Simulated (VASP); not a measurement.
# Ti2BN (P4/mmm) in VASP: further runs, part 2 of 2

VASP 6.6.1.

### Step 4. Relaxation of cell and atoms, PBE

This run uses another cell than the first one, of 11.16 Å³/atom, 0.943 times its volume.

The input, INCAR:

```
PREC = Normal ; ENCUT = 520
EDIFF = 1E-4 ; ISMEAR = 0
SIGMA = 0.15 ; LREAL = F
LASPH = T ; NELM = 60
ALGO = Fast ; ISIF = 3
LWAVE = F ; LCHARG = F
GGA = PE ; IBRION = 2
NSW = 24 ; EDIFFG = -0.08
```

The input, KPOINTS:

```
Automatic mesh
0
Gamma
  5 5 4
```

The input, POSCAR:

```
Ti2BN
1.0
    2.2967125600     -2.3171966600      0.0000000000
    2.2967125600      2.3171966600      0.0000000000
    0.0000000000      0.0000000000      4.1924306200
Ti B N
2 1 1
Direct
    0.0000000000      0.5000000000      0.0000000000
    0.5000000000      0.0000000000      0.0000000000
    0.0000000000      0.0000000000      0.0000000000
    0.0000000000      0.0000000000      0.5000000000
```

Potentials or basis: VASP PAW PBE potentials, release 64 (Ti_sv, B, N).

Command:

```
$ cat potpaw_PBE.64/Ti_sv/POTCAR potpaw_PBE.64/B/POTCAR potpaw_PBE.64/N/POTCAR > POTCAR
$ mpirun -np 1 vasp_std > vasp.out
```

OUTCAR:

```text
PREC = Normal
   ENCUT = 520
   EDIFF = 1E-4
   ISMEAR = 0
   LREAL = F
   LASPH = T
   NELM = 60
   ISIF = 3
   GGA = PE
   IBRION = 2
   NSW = 24
   EDIFFG = -0.08

 ion  position               nearest neighbor table
   1  0.000  0.500  0.000-   3 1.63   3 1.63   2 2.30   2 2.30   2 2.32   2 2.32
   2  0.500  0.000  0.000-   3 1.63   3 1.63   1 2.30   1 2.30   1 2.32   1 2.32
   3  0.000  0.000  0.000-   1 1.63   2 1.63   1 1.63   2 1.63
   4  0.000  0.000  0.500-

  LATTYP: Found a base centered orthorhombic cell.
 ALAT       =     4.5934251200
 B/A-ratio  =     1.0089188784
 C/A-ratio  =     0.9127025064

  Lattice vectors:

 A1 = (   2.2967125600,  -2.3171966600,   0.0000000000)
 A2 = (   2.2967125600,   2.3171966600,   0.0000000000)
 A3 = (   0.0000000000,   0.0000000000,   4.1924306200)

Analysis of symmetry for initial positions (statically):
=====================================================================
 Subroutine PRICEL returns:
 Original cell was already a primitive cell.

 Routine SETGRP: Setting up the symmetry group for a
 base centered orthorhombic supercell.

 Subroutine GETGRP returns: Found  8 space group operations
 (whereof  8 operations were pure point group operations)
 out of a pool of  8 trial point group operations.

The static configuration has the point symmetry D_2h.

Analysis of symmetry for dynamics (positions and initial velocities):
=====================================================================
 Subroutine PRICEL returns:
 Original cell was already a primitive cell.

 Routine SETGRP: Setting up the symmetry group for a
 base centered orthorhombic supercell.

 Subroutine GETGRP returns: Found  8 space group operations
 (whereof  8 operations were pure point group operations)
[... 160 lines left out ...]

  FORCE on cell =-STRESS in cart. coord.  units (eV):
  Direction    XX          YY          ZZ          XY          YZ          ZX
  --------------------------------------------------------------------------------------
  -------------------------------------------------------------------------------------
  Total       44.5171077     44.7258289    -12.7067825      0.0000000      0.0000000      0.0000000
  in kB     1598.3508014   1605.8447672   -456.2267630      0.0000000      0.0000000      0.0000000
  external PRESSURE =     915.9896019 kB  Pullay stress =       0.0000000 kB
[... 25 lines left out ...]
--------------------------------------- Ionic step        2  -------------------------------------------

 number of electron      32.0000054 magnetization

------------------------ aborting loop EDIFF was not reached (unconverged)  ----------------------------

  FORCE on cell =-STRESS in cart. coord.  units (eV):
  Direction    XX          YY          ZZ          XY          YZ          ZX
  --------------------------------------------------------------------------------------
  -------------------------------------------------------------------------------------
  Total      -19.3726293    -18.7459872    -27.0832347     -0.0000000      0.0000000      0.0000000
  in kB     -347.1957372   -335.9650733   -485.3849965     -0.0000000      0.0000000      0.0000000
  external PRESSURE =    -389.5152690 kB  Pullay stress =       0.0000000 kB
[... 585 lines left out ...]
     19       6.5512      0.00000
     20       8.3095      0.00000

 [... further k-points ...]

------------------------ aborting loop EDIFF was not reached (unconverged)  ----------------------------

  FORCE on cell =-STRESS in cart. coord.  units (eV):
  Direction    XX          YY          ZZ          XY          YZ          ZX
  --------------------------------------------------------------------------------------
  -------------------------------------------------------------------------------------
  Total      -11.1977765    -10.8799240     -9.9708764      0.0000000      0.0000000      0.0000000
  in kB     -230.1134397   -223.5815962   -204.9007376      0.0000000      0.0000000      0.0000000
  external PRESSURE =    -219.5319245 kB  Pullay stress =       0.0000000 kB
[... 1142 lines left out ...]
     19      15.5459      0.00000
     20      17.5069      0.00000

 [... further k-points ...]

[... ionic steps 4 to 15 ...]

--------------------------------------- Ionic step       16  -------------------------------------------

 number of electron      32.0000038 magnetization

------------------------ aborting loop because EDIFF is reached ----------------------------------------
[... 71 lines left out ...]
--------------------------------------- Ionic step       18  -------------------------------------------

 number of electron      31.9999860 magnetization

 Free energy of the ion-electron system (eV)
  ---------------------------------------------------
  ext. energy  EPLUGINS =         0.00000000
  ---------------------------------------------------
  free energy    TOTEN  =       -27.91202598 eV

  energy without entropy =      -27.86662713  energy(sigma->0) =      -27.88932655

 E-fermi :   7.8405     XC(G=0): -11.1640

 val. band max:        7.8277402252   @ k =   0.2000   0.0000   0.5000
 cond. band min:       7.8453830962   @ k =   0.2000   0.0000   0.5000
 fundamental gap:      0.0176428709
 Fermi energy:         7.8405233856
[... 583 lines left out ...]
  FREE ENERGIE OF THE ION-ELECTRON SYSTEM (eV)
  ---------------------------------------------------
  free  energy   TOTEN  =       -27.9120259815 eV

  energy  without entropy=      -27.8666271281  energy(sigma->0) =      -27.88932655

 reached required accuracy - stopping structural energy minimisation
```

CONTCAR:

```text
Ti2BN
   1.00000000000000
     2.9620780239748421   -2.9814297924458426    0.0000000000000000
     2.9620780239748421    2.9814297924458426    0.0000000000000000
     0.0000000000000000    0.0000000000000000    2.9195095194152683
  Ti              B               N
     2     1     1
Direct
     0.0000000000000000    0.5000000000000000    0.0000000000000000
     0.5000000000000000    0.0000000000000000    0.0000000000000000
     0.0000000000000000    0.0000000000000000    0.0000000000000000
     0.0000000000000000    0.0000000000000000    0.5000000000000000

  0.00000000E+00  0.00000000E+00  0.00000000E+00
  0.00000000E+00  0.00000000E+00  0.00000000E+00
  0.00000000E+00  0.00000000E+00  0.00000000E+00
  0.00000000E+00  0.00000000E+00  0.00000000E+00
```

It took 5.2 min on 1 thread of Intel Xeon Platinum 8559C (Emerald Rapids), shared host; peak memory 0.14 GiB.

What came out:

- Free energy: -27.9120 eV
- Relaxed volume: 12.89 Å³/atom
- Relaxed cell: a = 4.203 Å, b = 4.203 Å, c = 2.920 Å, α = 90.00°, β = 90.00°, γ = 90.37°
- Space group after relaxing (to 0.05 Å): Cmmm (No. 65)
- Energy gained by relaxing: 3165.0 meV/atom
- Ionic steps: 18
- Pressure after relaxing: -0.4 GPa
- Band gap on the k mesh: none (metal or under the smearing width)

Stress tensor (GPa, compression positive):
```
-0.71  0.00  0.00
 0.00 -0.25  0.00
 0.00  0.00 -0.39
```

Step by step:
```tsv
step	energy change (eV)	largest force (eV/Å)	pressure (GPa)	volume (Å³)
1	0.0000	0.0000	91.60	44.62
2	32.5010	0.0000	-38.95	89.40
3	-9.8764	0.0000	-21.95	77.97
4	-10.6483	0.0000	-17.03	72.01
5	-10.7890	0.0000	-8.69	66.53
6	-10.8115	0.0000	-10.47	67.57
7	-11.8827	0.0000	-7.86	59.46
8	1.1712	0.0000	180.26	35.72
9	33.6398	0.0000	46.63	57.77
10	-11.6201	0.0000	-6.72	59.17
11	-12.0093	0.0000	-7.53	58.47
12	-12.0542	0.0000	-7.61	58.12
13	-12.4728	0.0000	-3.48	54.02
14	-12.6324	0.0000	1.85	50.81
15	-12.6334	0.0000	3.27	50.34
16	-12.6417	0.0000	3.07	50.52
17	-12.6553	0.0000	-1.09	52.13
18	-12.6599	0.0000	-0.45	51.57
```

Final structure:
```
CELL_PARAMETERS angstrom
2.96208 -2.98143 0.00000
2.96208 2.98143 0.00000
0.00000 0.00000 2.91951
ATOMIC_POSITIONS crystal
Ti 0.00000 0.50000 0.00000
Ti 0.50000 0.00000 0.00000
B 0.00000 0.00000 0.00000
N 0.00000 0.00000 0.50000
```

Levels at points of the mesh, in eV from the Fermi level:
```csv
k point,band 14,band 15,band 16,band 17,band 18,band 19
"(0.00, 0.00, 0.00)",-2.92,-1.66,-0.93,-0.35,1.18,1.20
"(0.00, 0.00, 0.50)",-1.01,-0.43,-0.43,0.38,0.44,1.03
```

Caveat: the k mesh is coarse (spacing up to 0.39 Å⁻¹), so the values aren't converged; the volume moved by over 15 % at a fixed basis, so the end points are rough; the relaxation stopped at a loose force limit of 0.08 eV/Å, so its end isn't a converged minimum.

### Step 5. Relaxation of cell and atoms, PBE

This run uses another cell than the first one, of 11.09 Å³/atom, 0.938 times its volume.

INCAR is that of step 4.

The input, KPOINTS:

```
Automatic mesh
0
Gamma
  6 6 6
```

The input, POSCAR:

```
Ti2BN
1.0
    1.5770000000      0.9104813700      5.1500000000
   -1.5770000000      0.9104813700      5.1500000000
    0.0000000000     -1.8209627500      5.1500000000
Ti B N
2 1 1
Direct
    0.2500000000      0.2500000000      0.2500000000
    0.7500000000      0.7500000000      0.7500000000
    0.0000000000      0.0000000000      0.0000000000
    0.5000000000      0.5000000000      0.5000000000
```

Command:

```
$ cat potpaw_PBE.64/Ti_sv/POTCAR potpaw_PBE.64/B/POTCAR potpaw_PBE.64/N/POTCAR > POTCAR
$ mpirun -np 1 vasp_std > vasp.out
```

Wall time 3.1 min (1 thread of Intel Xeon Platinum 8559C (Emerald Rapids), shared host); peak memory 0.19 GiB.

The run converged. Its results:

* Free energy: -35.1697 eV
* Relaxed volume: 10.47 Å³/atom
* Relaxed cell: a = 5.463 Å, b = 5.463 Å, c = 5.463 Å, α = 32.52°, β = 32.52°, γ = 32.52°
* Space group after relaxing (to 0.05 Å): R-3m (No. 166)
* Energy gained by relaxing: 47.6 meV/atom
* Ionic steps: 8
* Pressure after relaxing: 0.4 GPa
* Largest force after relaxing: 0.033 eV/Å
* Band gap on the k mesh: none (metal or under the smearing width)

Forces on the atoms (eV/Å):
```
Ti   0.000  0.000 -0.033
Ti   0.000  0.000  0.033
B    0.000  0.000  0.000
N    0.000  0.000  0.000
```

Stress tensor (GPa, compression positive):
```
0.52 0.00 0.00
0.00 0.52 0.00
0.00 0.00 0.05
```

The path:
```csv
step,energy change (eV),largest force (eV/Å),pressure (GPa),volume (Å³)
1,0.0000,1.3396,-13.57,44.37
2,0.0182,0.2537,21.44,38.60
3,-0.1567,0.7697,2.77,41.51
4,-0.1855,0.2609,0.17,41.94
5,-0.1872,0.0895,-0.74,41.86
6,-0.1895,0.1646,1.29,41.66
7,-0.1897,0.1182,0.77,41.69
8,-0.1905,0.0328,0.37,41.88
```

Final structure:
```
Ti B N
1.0
     1.52935    0.88297    5.16928
    -1.52935    0.88297    5.16928
     0.00000   -1.76594    5.16928
Ti B N
2 1 1
Direct
  0.24620 0.24620 0.24620
  0.75380 0.75380 0.75380
  0.00000 0.00000 0.00000
  0.50000 0.50000 0.50000
```

Levels at points of the mesh, in eV from the Fermi level:
```csv
k point,band 13,band 14,band 15,band 16,band 17,band 18,band 19,band 20
"(0.00, 0.00, 0.00)",-3.79,0.23,0.50,0.50,0.79,1.43,1.64,1.64
"(0.50, 0.00, 0.00)",-3.79,-3.70,-2.32,-0.57,0.92,1.00,2.79,3.00
"(0.50, 0.50, 0.00)",-3.98,-2.79,-1.84,-0.43,0.35,2.37,2.43,2.74
"(0.50, 0.50, 0.50)",-3.54,-2.53,-0.51,-0.51,1.37,1.37,1.62,1.62
```

Caveat: the k mesh is coarse (spacing up to 0.39 Å⁻¹), so the values aren't converged; the relaxation stopped at a loose force limit of 0.08 eV/Å, so its end isn't a converged minimum.

### Step 6. Summary

| k mesh | gap on the mesh (eV) | pressure (GPa) | relaxed volume (Å³/atom) | largest force (eV/Å) |
| --- | --- | --- | --- | --- |
| 6 × 6 × 3 | none | -0.1 | 10.01 | 0.03 |
| 5 × 5 × 4 | none | -0.4 | 12.89 | - |
| 6 × 6 × 6 | none | 0.4 | 10.47 | 0.03 |

Alike in all rows: task relaxation of cell and atoms; level PBE; potentials or basis VASP PAW PBE potentials, release 64 (Ti_sv, B, N); no spin polarisation; cell relaxed; cutoff (eV) 520; smearing gaussian 0.15 eV; the mesh is coarse, so values aren't converged.

Caveats: all runs use coarse meshes; the relaxation stopped at a loose force limit of 0.08 eV/Å, so its end isn't a converged minimum; the volume moved by over 15 % at a fixed basis, so the end points are rough (some runs).

Total energies depend on the potentials used, so only differences within one code and one set of settings carry meaning.
